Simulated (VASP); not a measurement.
All values below come from PBE GGA with D4 dispersion, VASP's PBE PAW potentials (set 64) (plane waves; VASP).

VASP ran on this input.

### KPOINTS
```
k-points along high-symmetry lines
15
Line-mode
Reciprocal
  0.000000   0.000000   0.000000 ! GAMMA
  0.500000   0.000000   0.500000 ! X

  0.500000   0.000000   0.500000 ! X
  0.625000   0.250000   0.625000 ! U

  0.375000   0.375000   0.750000 ! K
  0.000000   0.000000   0.000000 ! GAMMA

  0.000000   0.000000   0.000000 ! GAMMA
  0.500000   0.500000   0.500000 ! L

  0.500000   0.500000   0.500000 ! L
  0.500000   0.250000   0.750000 ! W

  0.500000   0.250000   0.750000 ! W
  0.500000   0.000000   0.500000 ! X
```

### POSCAR
```
ZrN
1
    0.0000000000     2.2839555184     2.2839555184
    2.2839555184    -0.0000000000     2.2839555184
    2.2839555184     2.2839555184     0.0000000000
Zr N
1 1
Direct
  0.0000000000   0.0000000000   0.0000000000
  0.5000000000   0.5000000000   0.5000000000
```

**INCAR**
```
# general
SYSTEM   =  ZrN
PREC     =  Accurate
ENCUT    =  520
LREAL    =  .False.
LASPH    =  .True.
ICHARG   =  11

# electronic loop
EDIFF    =  1E-7
NELM     =  100
ALGO     =  Normal
LMAXMIX  =  4

# smearing
ISMEAR   =  0
SIGMA    =  0.05

# functional
GGA      =  PE
IVDW     =  13

# output
LWAVE    =  .False.
LCHARG   =  .False.
LORBIT   =  11
```

POTCAR, in this order: Zr_sv N (PBE.64 set). Program: vasp_std. Read from the step before: CHGCAR.

The run wrote:

### OSZICAR
```
       N       E                     dE             d eps       ncg     rms          rms(c)
DAV:   1     0.130618629702E+03    0.13062E+03   -0.97007E+03  2160   0.141E+03
DAV:   2    -0.112323897773E+02   -0.14185E+03   -0.13539E+03  2552   0.370E+02
DAV:   3    -0.180514078230E+02   -0.68190E+01   -0.66014E+01  3264   0.726E+01
DAV:   4    -0.182534731003E+02   -0.20207E+00   -0.20186E+00  2728   0.116E+01
DAV:   5    -0.182602585347E+02   -0.67854E-02   -0.67846E-02  3176   0.160E+00
DAV:   6    -0.182603433300E+02   -0.84795E-04   -0.84796E-04  2696   0.169E-01
DAV:   7    -0.182603442220E+02   -0.89200E-06   -0.89096E-06  3140   0.156E-02
DAV:   8    -0.182603442264E+02   -0.43924E-08   -0.62290E-08  1896   0.166E-03
   1 F= -.18832116E+02 E0= -.18830219E+02  d E =-.379432E-02
```

**OUTCAR**
```
 val. band max:       11.6793225815   @ k =   0.5000   0.1786   0.6786

 cond. band min:      11.7096244322   @ k =   0.0000   0.0000   0.0000



 k-point     1 :       0.0000    0.0000    0.0000
  band No.  band energies     occupation
      1     -37.4485      2.00000
      2     -15.0579      2.00000
      3     -15.0579      2.00000
      4     -15.0579      2.00000
      5      -4.2070      2.00000
      6       9.4410      2.00000
      7       9.4410      2.00000
      8       9.4410      2.00000
      9      11.7096      0.84612
     10      11.7096      0.84612
     11      11.7096      0.84612
     12      13.7223      0.00000

 k-point     2 :       0.0357    0.0000    0.0357
  band No.  band energies     occupation
      1     -37.4460      2.00000
      2     -15.0744      2.00000
      3     -15.0625      2.00000
      4     -15.0625      2.00000
      5      -4.1711      2.00000
      6       9.1884      2.00000
      7       9.3833      2.00000
      8       9.3833      2.00000
      9      11.6471      1.88487
     10      11.8278      0.00041
     11      11.8278      0.00041
     12      13.7411      0.00000

 k-point     3 :       0.0714    0.0000    0.0714
  band No.  band energies     occupation
      1     -37.4388      2.00000
      2     -15.1225      2.00000
      3     -15.0765      2.00000
      4     -15.0765      2.00000
      5      -4.0686      2.00000
      6       8.5930      2.00000
      7       9.2433      2.00000
      8       9.2433      2.00000
      9      11.4697      2.00000
     10      12.1466      0.00000
     11      12.1466      0.00000
     12      13.7968      0.00000

 k-point     4 :       0.1071    0.0000    0.1071
  band No.  band energies     occupation
      1     -37.4272      2.00000
      2     -15.1973      2.00000
      3     -15.0989      2.00000
      4     -15.0989      2.00000
      5      -3.9142      2.00000
      6       7.8941      2.00000
      7       9.0789      2.00000
...
```

The density is held fixed in this step, so its total energy and stress have no physical meaning.

The compound is ZrN in the rock salt structure. It was relaxed first. The electron count is odd and the run is not spin-polarised, which forces a metal.
